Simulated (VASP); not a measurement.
# NbTe2 (P6/mmm) in VASP: a series of runs

NbTe2 is run at these levels: PBEsol; tasks: single point.

Program: VASP 6.6.1. These are calculated values, not measurements. Logs are shortened: lines on timing, memory, paths and dates and some standing lists are left out, and cuts for length are marked.

### 1 The cell of the first run

Symmetry: P6/mmm, No. 191, hexagonal system. The conventional cell has a = 4.706 Å, b = 4.706 Å, c = 2.777 Å, α = 90.00°, β = 90.00°, γ = 120.00°. Within 3.7 Å of Nb (site symmetry 6/mmm) lie 2 Nb at 2.78 Å and 12 Te at 3.05 Å. Within 3.6 Å of Te (site symmetry -6m2) lie 5 Te at 2.72 to 2.78 Å and 6 Nb at 3.05 Å.

### 2 Single point, PBEsol

The input, INCAR:

```
  PREC = Accurate
  ENCUT = 520
  EDIFF = 1E-6
  ISMEAR = 0
  SIGMA = 0.05
  LREAL = False
  LASPH = True
  NELM = 80
  ALGO = Normal
  ISIF = 2
  LWAVE = False
  LCHARG = False
  GGA = PS
  NBANDS = 20
```

The input, KPOINTS:

```
regular mesh
0
Gamma
  6 6 5
```

The input, POSCAR:

```
NbTe2
1.0
    4.7062749455      0.0000000000      0.0000000000
   -2.3531374727      4.0757536600      0.0000000000
    0.0000000000      0.0000000000      2.7769647317
Nb Te
1 2
Direct
    0.0000000000      0.0000000000      0.0000000000
    0.3333333333      0.6666666667      0.5000000000
    0.6666666667      0.3333333333      0.5000000000
```

Potentials or basis: VASP PAW PBE potentials, release 64 (Nb_sv, Te).

The run is started by

```sh
$ cat potpaw_PBE.64/Nb_sv/POTCAR potpaw_PBE.64/Te/POTCAR > POTCAR
$ mpirun -np 1 vasp_std > vasp.out
```

OUTCAR:

```text
PREC = Accurate
   ENCUT = 520
   EDIFF = 1E-6
   ISMEAR = 0
   LREAL = False
   LASPH = True
   NELM = 80
   ISIF = 2
   GGA = PS

 ion  position               nearest neighbor table
   1  0.000  0.000  0.000-   2 3.05   3 3.05   2 3.05   3 3.05   2 3.05   2 3.05   3 3.05   3 3.05
                             3 3.05   3 3.05   2 3.05   2 3.05
   2  0.333  0.667  0.500-   3 2.72   3 2.72   3 2.72   1 3.05   1 3.05   1 3.05   1 3.05   1 3.05
                             1 3.05
   3  0.667  0.333  0.500-   2 2.72   2 2.72   2 2.72   1 3.05   1 3.05   1 3.05   1 3.05   1 3.05
                             1 3.05

  LATTYP: Found a hexagonal cell.
 ALAT       =     4.7062749455
 C/A-ratio  =     0.5900557795

  Lattice vectors:

 A1 = (   4.7062749455,   0.0000000000,   0.0000000000)
 A2 = (  -2.3531374727,   4.0757536600,   0.0000000000)
 A3 = (   0.0000000000,   0.0000000000,   2.7769647317)

Analysis of symmetry for initial positions (statically):
=====================================================================
 Subroutine PRICEL returns:
 Original cell was already a primitive cell.

 Routine SETGRP: Setting up the symmetry group for a
 hexagonal supercell.

 Subroutine GETGRP returns: Found 24 space group operations
 (whereof 24 operations were pure point group operations)
 out of a pool of 24 trial point group operations.

The static configuration has the point symmetry D_6h.

Analysis of symmetry for dynamics (positions and initial velocities):
=====================================================================
 Subroutine PRICEL returns:
 Original cell was already a primitive cell.

 Routine SETGRP: Setting up the symmetry group for a
 hexagonal supercell.

 Subroutine GETGRP returns: Found 24 space group operations
 (whereof 24 operations were pure point group operations)
 out of a pool of 24 trial point group operations.

The dynamic configuration has the point symmetry D_6h.

 Subroutine INISYM returns: Found 24 space group operations
 (whereof 24 operations are pure point group operations),
 and found     1 'primitive' translations

----------------------------------------------------------------------------------------

                                     Primitive cell

  volume of cell :      53.2667

  direct lattice vectors                    reciprocal lattice vectors
     4.706274945  0.000000000  0.000000000     0.212482273  0.122676698  0.000000000
    -2.353137473  4.075753660  0.000000000     0.000000000  0.245353396  0.000000000
     0.000000000  0.000000000  2.776964732     0.000000000  0.000000000  0.360105402

  length of vectors
     4.706274945  4.706274945  2.776964732     0.245353396  0.245353396  0.360105402

  position of ions in fractional coordinates (direct lattice)
     0.000000000  0.000000000  0.000000000
     0.333333333  0.666666667  0.500000000
     0.666666667  0.333333333  0.500000000

  ion indices of the primitive-cell ions
   primitive index   ion index
                 1           1
                 2           2
                 3           3

----------------------------------------------------------------------------------------

 KPOINTS: regular mesh

Automatic generation of k-mesh.
 Grid dimensions read from file:
 generate k-points for:    6    6    5

 Generating k-lattice:

  Cartesian coordinates                     Fractional coordinates (reciprocal lattice)
     0.035413712  0.020446116  0.000000000     0.166666667  0.000000000  0.000000000
     0.000000000  0.040892233  0.000000000     0.000000000  0.166666667  0.000000000
     0.000000000  0.000000000  0.072021080     0.000000000  0.000000000  0.200000000

  Length of vectors
     0.040892233  0.040892233  0.072021080

  Shift w.r.t. Gamma in fractional coordinates (k-lattice)
     0.000000000  0.000000000  0.000000000

 Subroutine IBZKPT returns following result:
 ===========================================

 Found     21 irreducible k-points:

 Following reciprocal coordinates:
            Coordinates               Weight
  0.000000  0.000000  0.000000      1.000000
  0.166667  0.000000  0.000000      6.000000
  0.333333  0.000000  0.000000      6.000000
  0.500000 -0.000000  0.000000      3.000000
  0.166667  0.166667  0.000000      6.000000
  0.333333  0.166667  0.000000     12.000000
[... 13 lines left out ...]
  0.333333  0.166667  0.400000     24.000000
  0.333333  0.333333  0.400000      4.000000
   k-points           NKPTS =     21   k-points in BZ     NKDIM =     21   number of bands    NBANDS=     20
   number of dos      NEDOS =    301   number of ions     NIONS =      3
   total plane-waves  NPLWV =  31104
   dimension x,y,z NGX =    36 NGY =   36 NGZ =   24
   dimension x,y,z NGXF=    72 NGYF=   72 NGZF=   48
   ions per type =               1   2
   NGX,Y,Z   is equivalent  to a cutoff of  12.72, 12.72, 14.37 a.u.
   NGXF,Y,Z  is equivalent  to a cutoff of  25.43, 25.43, 28.74 a.u.
 SYSTEM =  unknown system
   PREC   = accura    normal or accurate (medium, high low for compatibility)
   ISTART =      0    job   : 0-new  1-cont  2-samecut
   ICHARG =      2    charge: 1-file 2-atom 10-const
   ISPIN  =      1    spin polarized calculation?
   LNONCOLLINEAR =      F non collinear calculations
   LSORBIT =      F    spin-orbit coupling
   LASPH  =      T    aspherical Exc in radial PAW
   ENCUT  =  520.0 eV  38.22 Ry    6.18 a.u.   8.75  8.75  5.16*2*pi/ulx,y,z
   NELM   =     80;   NELMIN=  2; NELMDL= -5     # of ELM steps
   EDIFF  = 0.1E-05   stopping-criterion for ELM
   LREAL  =      F    real-space projection
   EDIFFG = 0.1E-04   stopping-criterion for IOM
   NSW    =      0    number of steps for IOM
   IBRION =     -1    ionic relax: 0-MD 1-quasi-New 2-CG
   NFREE  =      0    steps in history (QN), initial steepest desc. (CG)
   ISIF   =      2    stress and relaxation
   ISYM   =      2    0-nonsym 1-usesym 2-fastsym
   POTIM  = 0.5000    time-step for ionic-motion
   TEBEG  =    0.0;   TEEND  =   0.0 temperature during run
   PSTRESS=    0.0 pullay stress
   NELECT =      25.0000    total number of electrons
   NUPDOWN=      -1.0000    fix difference up-down
   EMIN   =  10.00;   EMAX   =-10.00  energy-range for DOS
   EFERMI =   0.00;   METHOD = LEGACY
   ISMEAR =     0;   SIGMA  =   0.05  broadening in eV -4-tet -1-fermi 0-gaus
   EFERMI_NEDOS =   21; number of points for ismear=-14 and -15
   IALGO  =     38    algorithm
   IMIX   =      4    mixing-type and parameters
     AMIX     =   0.40;   BMIX     =  1.00
     AMIX_MAG =   1.60;   BMIX_MAG =  1.00
  volume/ion in A,a.u.               =      17.76       119.82
  Fermi-wavevector in a.u.,A,eV,Ry     =   1.272242  2.404188 22.022377  1.618599
  Thomas-Fermi vector in A             =   2.405131
   LORBIT       =      0    0 simple, 1 ext, 2 COOP (PROOUT), +10 PAW based schemes
   GGA     = PS    functional components
   LHFCALC =     F    Hartree Fock is set to
   AEXX    =    0.0000 exact exchange contribution
   IVDW    =     0    specifies the selected vdW correction
   LEPSILON=     F    determine dielectric tensor
   LRPA    =     F    only Hartree local field effects (RPA)
 non-spin polarized calculation
 Gauss-broadening in eV      SIGMA  =   0.05
  energy-cutoff  :      520.00
  volume of cell :       53.27
 maximum number of plane-waves:      1448
 NGX is ok and might be reduce to    36
   NGX = 17   NGY = 17   NGZ = 11

 number of electron      24.9999999 magnetization

 Free energy of the ion-electron system (eV)
  ---------------------------------------------------
  ext. energy  EPLUGINS =         0.00000000
  ---------------------------------------------------
  free energy    TOTEN  =       -14.05799695 eV

  energy without entropy =      -14.05485214  energy(sigma->0) =      -14.05642455

 E-fermi :  14.9417     XC(G=0): -12.4656

 val. band max:       14.8732055897   @ k =   0.1667   0.1667   0.4000
 cond. band min:      14.9757388360   @ k =   0.1667   0.0000   0.4000
 fundamental gap:      0.1025332463
 Fermi energy:        14.9417027856

 k-point     1 :       0.0000    0.0000    0.0000
  band No.  band energies     occupation
      1     -40.1193      2.00000
      2     -16.4041      2.00000
      3     -16.4041      2.00000
      4     -15.4767      2.00000
      5      -2.8225      2.00000
      6       3.3881      2.00000
[... 12 lines left out ...]
     19      21.9391      0.00000
     20      25.7300      0.00000

 k-point     2 :       0.1667    0.0000    0.0000
  band No.  band energies     occupation
      1     -40.1192      2.00000
      2     -16.4117      2.00000
      3     -16.4058      2.00000
      4     -15.4764      2.00000
      5      -2.5747      2.00000
      6       2.3617      2.00000
[... 12 lines left out ...]
     19      21.4984      0.00000
     20      23.8596      0.00000

 k-point     3 :       0.3333    0.0000    0.0000
  band No.  band energies     occupation
      1     -40.1189      2.00000
      2     -16.4266      2.00000
      3     -16.4091      2.00000
      4     -15.4758      2.00000
      5      -1.8932      2.00000
      6       0.8793      2.00000
[... 12 lines left out ...]
     19      21.0949      0.00000
     20      21.4851      0.00000

 k-point     4 :       0.5000   -0.0000    0.0000
  band No.  band energies     occupation
      1     -40.1187      2.00000
      2     -16.4341      2.00000
      3     -16.4108      2.00000
      4     -15.4756      2.00000
      5      -1.2338      2.00000
      6      -0.0453      2.00000
[... 360 lines left out ...]
 k-point    20 :       0.3333    0.1667    0.4000
  band No.  band energies     occupation
      1     -39.9860      2.00000
      2     -16.5715      2.00000
      3     -16.2723      2.00000
      4     -16.2642      2.00000
      5       1.2486      2.00000
      6       2.8979      2.00000
[... 12 lines left out ...]
     19      19.8122      0.00000
     20      20.5263      0.00000

 k-point    21 :       0.3333    0.3333    0.4000
  band No.  band energies     occupation
      1     -39.9860      2.00000
      2     -16.5707      2.00000
      3     -16.2693      2.00000
      4     -16.2693      2.00000
      5       1.9781      2.00000
      6       1.9781      2.00000
[... 12 lines left out ...]
     19      19.8249      0.00000
     20      20.9364      0.00000

------------------------ aborting loop because EDIFF is reached ----------------------------------------

  FORCE on cell =-STRESS in cart. coord.  units (eV):
  Direction    XX          YY          ZZ          XY          YZ          ZX
  --------------------------------------------------------------------------------------
  -------------------------------------------------------------------------------------
  Total       15.1642901     15.1642901     15.1207229      0.0000000      0.0000000      0.0000000
  in kB      456.1178610    456.1178610    454.8074295      0.0000000      0.0000000      0.0000000
  external PRESSURE =     455.6810505 kB  Pullay stress =       0.0000000 kB

 VOLUME and BASIS-vectors are now :
 -----------------------------------------------------------------------------
  energy-cutoff  :      520.00
  volume of cell :       53.27
      direct lattice vectors                 reciprocal lattice vectors
     4.706274945  0.000000000  0.000000000     0.212482273  0.122676698  0.000000000
    -2.353137473  4.075753660  0.000000000     0.000000000  0.245353396  0.000000000
     0.000000000  0.000000000  2.776964732     0.000000000  0.000000000  0.360105402

 POSITION                                       TOTAL-FORCE (eV/Angst)
 -----------------------------------------------------------------------------------
      0.00000      0.00000      0.00000         0.000000      0.000000      0.000000
     -0.00000      2.71717      1.38848         0.000000      0.000000      0.000000
      2.35314      1.35858      1.38848        -0.000000     -0.000000      0.000000
 -----------------------------------------------------------------------------------
    total drift:                               -0.000000     -0.000000      0.000000

  FREE ENERGIE OF THE ION-ELECTRON SYSTEM (eV)
  ---------------------------------------------------
  free  energy   TOTEN  =       -14.0579969493 eV

  energy  without entropy=      -14.0548521427  energy(sigma->0) =      -14.05642455
```

Run time: 30 s. Hardware: 1 thread of Intel Xeon 8259CL, shared host; peak memory 0.19 GiB.

What came out:

```yaml
Free_energy: -14.0580 eV
Pressure: 45.6 GPa
Band_gap_on_the_k_mesh: zero (an odd number of electrons rules out a gap without spin polarisation)
```

Stress tensor (GPa, compression positive):
```
45.61  0.00  0.00
 0.00 45.61  0.00
 0.00  0.00 45.48
```

Caveat: the k points lie up to 0.45 Å⁻¹ apart, too coarse for converged energies and pressures of a metal; the PAW data sets were made with another functional, which shifts forces and pressure a little; spin-orbit coupling is left out, which moves the levels of the heavy elements.

### 3 Single point, PBEsol

This run uses another cell than the first one, of 18.95 Å³/atom.

The input, INCAR:

```
ALGO = Normal
EDIFF = 1E-7
ENCUT = 520
GGA = PS
ISIF = 2
ISMEAR = 0
LASPH = T
LCHARG = F
LREAL = F
LWAVE = F
NBANDS = 20
NELM = 80
PREC = Accurate
SIGMA = 0.05
```

The input, KPOINTS:

```
k-points
0
Gamma
  6 6 5
```

The input, POSCAR:

```
NbTe2
1.0
    4.8149942426      0.0000000000      0.0000000000
   -2.4074971213      4.1699073332      0.0000000000
    0.0000000000      0.0000000000      2.8318542145
Nb Te
1 2
Direct
    0.0000000000      0.0000000000      0.0000000000
    0.3333333333      0.6666666667      0.5000000000
    0.6666666667      0.3333333333      0.5000000000
```

Potentials or basis: VASP PAW PBE potentials, release 64 (Nb_sv, Te).

The run is started by

```sh
$ cat potpaw_PBE.64/Nb_sv/POTCAR potpaw_PBE.64/Te/POTCAR > POTCAR
$ mpirun -np 1 vasp_std > vasp.out
```

Wall time 38 s (1 thread of Intel Xeon 8259CL, shared host); peak memory 0.19 GiB.

Results (log left out):

- Free energy: -14.8993 eV
- Pressure: 30.3 GPa
- Band gap on the k mesh: zero (an odd number of electrons rules out a gap without spin polarisation)

Levels at points of the mesh, in eV from the Fermi level:
```
           k point  band 8  band 9  band 10  band 11  band 12  band 13  band 14  band 15  band 16  band 17
(0.00, 0.00, 0.00)   -8.04   -3.29    -3.29    -3.01     1.59     1.97     1.97     1.98     1.98     2.49
(0.50, 0.00, 0.00)   -6.88   -2.89    -2.40    -0.96     0.29     0.69     1.93     3.40     3.76     4.07
```

Caveat: the k points lie up to 0.44 Å⁻¹ apart, too coarse for converged energies and pressures of a metal; the PAW data sets were made with another functional, which shifts forces and pressure a little; spin-orbit coupling is left out, which moves the levels of the heavy elements.

### 4 Single point, PBEsol

This run uses another cell than the first one, of 20.62 Å³/atom.

The input, INCAR:

```
SYSTEM = NbTe2
  PREC = Accurate
  ENCUT = 520
  EDIFF = 1E-6
  ISMEAR = 0
  SIGMA = 0.05
  LREAL = .False.
  LASPH = .True.
  NELM = 100
  ALGO = Normal
  ISIF = 2
  LWAVE = .False.
  LCHARG = .False.
  GGA = PS
  NBANDS = 20
```

The input, KPOINTS:

```
Automatic mesh
0
Gamma
  6 6 5
  0 0 0
```

The input, POSCAR:

```
NbTe2
1.0
    4.9513100399      0.0000000000      0.0000000000
   -2.4756550200      4.2879602766      0.0000000000
    0.0000000000      0.0000000000      2.9131603658
Nb Te
1 2
Direct
    0.0000000000      0.0000000000      0.0000000000
    0.3333333333      0.6666666667      0.5000000000
    0.6666666667      0.3333333333      0.5000000000
```

Potentials or basis: VASP PAW PBE potentials, release 64 (Nb_sv, Te).

The run is started by

```sh
$ cat potpaw_PBE.64/Nb_sv/POTCAR potpaw_PBE.64/Te/POTCAR > POTCAR
$ mpirun -np 1 vasp_std > vasp.out
```

OUTCAR:

```text
SYSTEM = NbTe2
   PREC = Accurate
   ENCUT = 520
   EDIFF = 1E-6
   ISMEAR = 0
   LREAL = .False.
   LASPH = .True.
   NELM = 100
   ISIF = 2
   GGA = PS

 ion  position               nearest neighbor table
   1  0.000  0.000  0.000-   2 3.21   3 3.21   2 3.21   3 3.21   3 3.21   3 3.21   2 3.21   2 3.21
                             3 3.21   3 3.21   2 3.21   2 3.21
   2  0.333  0.667  0.500-   3 2.86   3 2.86   3 2.86   1 3.21   1 3.21   1 3.21   1 3.21   1 3.21
                             1 3.21
   3  0.667  0.333  0.500-   2 2.86   2 2.86   2 2.86   1 3.21   1 3.21   1 3.21   1 3.21   1 3.21
                             1 3.21

  LATTYP: Found a hexagonal cell.
[... 676 lines left out ...]
  --------------------------------------------------------------------------------------
  -------------------------------------------------------------------------------------
  Total        5.8869867      5.8869867      5.8692306     -0.0000000      0.0000000      0.0000000
  in kB      152.4994812    152.4994812    152.0395198     -0.0000000      0.0000000      0.0000000
  external PRESSURE =     152.3461607 kB  Pullay stress =       0.0000000 kB

 VOLUME and BASIS-vectors are now :
 -----------------------------------------------------------------------------
  energy-cutoff  :      520.00
  volume of cell :       61.85
      direct lattice vectors                 reciprocal lattice vectors
     4.951310040  0.000000000  0.000000000     0.201966751  0.116605558  0.000000000
    -2.475655020  4.287960277  0.000000000     0.000000000  0.233211116  0.000000000
     0.000000000  0.000000000  2.913160366     0.000000000  0.000000000  0.343269808

 POSITION                                       TOTAL-FORCE (eV/Angst)
 -----------------------------------------------------------------------------------
      0.00000      0.00000      0.00000         0.000000     -0.000000     -0.000000
     -0.00000      2.85864      1.45658        -0.000000     -0.000000      0.000000
      2.47566      1.42932      1.45658         0.000000      0.000000     -0.000000
 -----------------------------------------------------------------------------------
    total drift:                                0.000000     -0.000000      0.000000

  FREE ENERGIE OF THE ION-ELECTRON SYSTEM (eV)
  ---------------------------------------------------
  free  energy   TOTEN  =       -15.5951557678 eV

  energy  without entropy=      -15.5934659787  energy(sigma->0) =      -15.59431087
```

stdout:

```text
POSCAR found type information on POSCAR NbTe
 POSCAR found :  2 types and       3 ions
 scaLAPACK will be used
 -----------------------------------------------------------------------------
|                                                                             |
|                                                                             |
|     You enforced a specific xc type in the INCAR file but a different       |
|     I HOPE YOU KNOW WHAT YOU ARE DOING!                                     |
|                                                                             |
 -----------------------------------------------------------------------------

 LDA part: xc-table for (Slater+PW92), standard interpolation
 POSCAR, INCAR and KPOINTS ok, starting setup
 FFT: planning ... GRIDC
 FFT: planning ... GRID_SOFT
 FFT: planning ... GRID
 WAVECAR not read
 entering main loop
```

Run time: 43 s. Hardware: 1 thread of Intel Xeon 8259CL, shared host; peak memory 0.2 GiB.

Results:

```yaml
Free_energy: -15.5952 eV
Pressure: 15.2 GPa
Band_gap_on_the_k_mesh: zero (an odd number of electrons rules out a gap without spin polarisation)
```

Levels at points of the mesh, in eV from the Fermi level:
```
           k point  band 10  band 11  band 12  band 13  band 14  band 15
(0.00, 0.00, 0.00)    -3.00    -2.74     1.49     1.76     1.76     1.81
(0.50, 0.00, 0.00)    -2.14    -0.93     0.22     0.68     1.77     3.18
```

Caveat: the k points lie up to 0.43 Å⁻¹ apart, too coarse for converged energies and pressures of a metal; the PAW data sets were made with another functional, which shifts forces and pressure a little; spin-orbit coupling is left out, which moves the levels of the heavy elements.

(Continued in part 2 of 2.)
